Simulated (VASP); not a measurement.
Calculation: PBE GGA, VASP's PBE PAW potentials (set 64) (plane waves; VASP).

The input files of a VASP run:

File POSCAR:
```
K2S
1
    0.0372972982     3.7297298228     3.7297298228
    3.7297298228     0.0372972982     3.7297298228
    3.7670271210     3.7670271210     0.0000000000
K S
2 1
Direct
  0.2500000000   0.2500000000   0.2500000000
  0.7500000000   0.7500000000   0.7500000000
  0.0000000000   0.0000000000   1.0000000000
```

KPOINTS:
```
Regular mesh
0
G
 6 6 6
0 0 0
```

### INCAR
```
EDIFF = 1E-7
ALGO = Normal
ISMEAR = 0   ! Gaussian
ENCUT = 480
LASPH = .True.
PREC = Accurate
GGA = PE
NELM = 100
SYSTEM = K2S
ISIF = 2
LWAVE = .False.
LCHARG = .False.
LREAL = .False.
SIGMA = 0.05   ! width (eV)
```

POTCAR, in this order: K_sv S (PBE.64 set). Program: vasp_std.

The run wrote:

### OUTCAR
```
 ion  position               nearest neighbor table
   1  0.250  0.250  0.250-   3 3.21   3 3.21   3 3.25   3 3.25   2 3.73   2 3.73   2 3.73   2 3.73
                             2 3.73   2 3.73
   2  0.750  0.750  0.750-   3 3.21   3 3.21   3 3.25   3 3.25   1 3.73   1 3.73   1 3.73   1 3.73
                             1 3.73   1 3.73
   3  0.000  0.000  0.000-   2 3.21   2 3.21   1 3.21   1 3.21   2 3.25   1 3.25   2 3.25   1 3.25
  LATTYP: Found a body centered orthorhombic cell.
 ALAT       =     5.2218881544
 B/A-ratio  =     1.0202020202
 C/A-ratio  =     1.4284985478
 Subroutine PRICEL returns:
 Original cell was already a primitive cell.
 Subroutine GETGRP returns: Found  8 space group operations
The static configuration has the point symmetry D_2h.
The dynamic configuration has the point symmetry D_2h.
 Subroutine INISYM returns: Found  8 space group operations
 Subroutine IBZKPT returns following result:
 Found     46 irreducible k-points:

 Following reciprocal coordinates:
            Coordinates               Weight
  0.000000  0.000000  0.000000      1.000000
  0.166667 -0.000000  0.000000      4.000000
  0.333333  0.000000  0.000000      4.000000
  0.500000  0.000000  0.000000      2.000000
  0.166667  0.166667  0.000000      2.000000
  0.333333  0.166667  0.000000      4.000000
  0.500000  0.166667  0.000000      4.000000
 -0.333333  0.166667  0.000000      4.000000
 -0.166667  0.166667  0.000000      2.000000
  0.333333  0.333333  0.000000      2.000000
  0.500000  0.333333  0.000000      4.000000
 -0.333333  0.333333  0.000000      2.000000
  0.500000  0.500000  0.000000      1.000000
 -0.000000 -0.000000  0.166667      4.000000
  0.166667 -0.000000  0.166667      4.000000
  0.333333  0.000000  0.166667      8.000000
  0.500000 -0.000000  0.166667      8.000000
 -0.333333 -0.000000  0.166667      8.000000
 -0.166667 -0.000000  0.166667      8.000000
  0.333333  0.333333  0.166667      4.000000
  0.500000  0.333333  0.166667      8.000000
 -0.333333  0.333333  0.166667      8.000000
 -0.166667  0.333333  0.166667      4.000000
  0.500000  0.500000  0.166667      4.000000
 -0.333333  0.500000  0.166667      4.000000
 -0.000000 -0.000000  0.333333      4.000000
  0.166667 -0.000000  0.333333      8.000000
  0.333333  0.000000  0.333333      4.000000
  0.500000  0.000000  0.333333      8.000000
 -0.333333 -0.000000  0.333333      8.000000
 -0.166667 -0.000000  0.333333      8.000000
  0.166667  0.166667  0.333333      2.000000
  0.500000  0.166667  0.333333      8.000000
 -0.333333  0.166667  0.333333      4.000000
  0.500000  0.500000  0.333333      4.000000
 -0.333333  0.500000  0.333333      8.000000
 -0.166667  0.500000  0.333333      4.000000
 -0.333333 -0.333333  0.333333      2.000000
 -0.000000 -0.000000  0.500000      2.000000
  0.166667 -0.000000  0.500000      8.000000
   k-points           NKPTS =     46   k-points in BZ     NKDIM =     46   number of bands    NBANDS=     16
   number of dos      NEDOS =    301   number of ions     NIONS =      3
   total plane-waves  NPLWV =  64000
   dimension x,y,z NGX =    40 NGY =   40 NGZ =   40
   dimension x,y,z NGXF=    80 NGYF=   80 NGZF=   80
   ions per type =               2   1
   PREC   = accura    normal or accurate (medium, high low for compatibility)
   ISTART =      0    job   : 0-new  1-cont  2-samecut
   ICHARG =      2    charge: 1-file 2-atom 10-const
   ISPIN  =      1    spin polarized calculation?
   LNONCOLLINEAR =      F non collinear calculations
   LSORBIT =      F    spin-orbit coupling
   INIWAV =      1    electr: 0-lowe 1-rand  2-diag
   ENCUT  =  480.0 eV  35.28 Ry    5.94 a.u.   9.42  9.42  9.52*2*pi/ulx,y,z
...
```

**OSZICAR**
```
       N       E                     dE             d eps       ncg     rms          rms(c)
DAV:   1     0.151653401533E+03    0.15165E+03   -0.10710E+04  1472   0.121E+03
DAV:   2     0.351983266996E+00   -0.15130E+03   -0.14909E+03  1728   0.328E+02
DAV:   3    -0.106189674362E+02   -0.10971E+02   -0.10953E+02  2808   0.713E+01
DAV:   4    -0.108594250671E+02   -0.24046E+00   -0.24041E+00  2072   0.992E+00
DAV:   5    -0.108716364364E+02   -0.12211E-01   -0.12211E-01  2400   0.136E+00    0.518E+00
DAV:   6    -0.948217716411E+01    0.13895E+01   -0.42524E+00  1784   0.867E+00    0.455E+00
DAV:   7    -0.940183351631E+01    0.80344E-01   -0.11054E+00  1864   0.385E+00    0.361E+00
DAV:   8    -0.941920262360E+01   -0.17369E-01   -0.23370E-01  1672   0.209E+00    0.545E-01
DAV:   9    -0.941336848940E+01    0.58341E-02   -0.68376E-02  1928   0.900E-01    0.517E-01
DAV:  10    -0.941862366237E+01   -0.52552E-02   -0.74059E-03  1536   0.402E-01    0.103E-01
DAV:  11    -0.941899154761E+01   -0.36789E-03   -0.23809E-03  2000   0.175E-01    0.386E-02
DAV:  12    -0.941925729170E+01   -0.26574E-03   -0.97470E-04  1528   0.117E-01    0.533E-02
DAV:  13    -0.941924787063E+01    0.94211E-05   -0.78961E-05  2288   0.300E-02    0.223E-02
DAV:  14    -0.941924663403E+01    0.12366E-05   -0.14238E-05  1712   0.121E-02    0.261E-03
DAV:  15    -0.941924674452E+01   -0.11050E-06   -0.41788E-07  1640   0.378E-03    0.217E-03
DAV:  16    -0.941924689884E+01   -0.15432E-06   -0.20469E-07  1288   0.220E-03    0.869E-04
DAV:  17    -0.941924691866E+01   -0.19818E-07   -0.25746E-08  1576   0.815E-04
   1 F= -.94192469E+01 E0= -.94192469E+01  d E =-.123771E-10
```

### OUTCAR
```
------------------------ aborting loop because EDIFF is reached ----------------------------------------
  FORCE on cell =-STRESS in cart. coord.  units (eV):
  Direction    XX          YY          ZZ          XY          YZ          ZX
  --------------------------------------------------------------------------------------
  Total        0.0397529      0.0397529      0.0401290     -0.1363780      0.0000000      0.0000000
  in kB        0.6138475      0.6138475      0.6196555     -2.1058931      0.0000000      0.0000000
  external PRESSURE =       0.6157835 kB  Pullay stress =       0.0000000 kB
  volume of cell :      103.76
      direct lattice vectors                 reciprocal lattice vectors
     0.037297298  3.729729823  3.729729823    -0.135412089  0.135412089  0.134057968
     3.729729823  0.037297298  3.729729823     0.135412089 -0.135412089  0.134057968
     3.767027121  3.767027121  0.000000000     0.132730661  0.132730661 -0.134057968
  FREE ENERGIE OF THE ION-ELECTRON SYSTEM (eV)
  ---------------------------------------------------
  free  energy   TOTEN  =        -9.4192469187 eV

  energy  without entropy=       -9.4192469186  energy(sigma->0) =       -9.41924692
```
(Selected blocks of OUTCAR.)

The compound is K2S in the antifluorite structure. This cell was strained or had an atom moved on purpose.
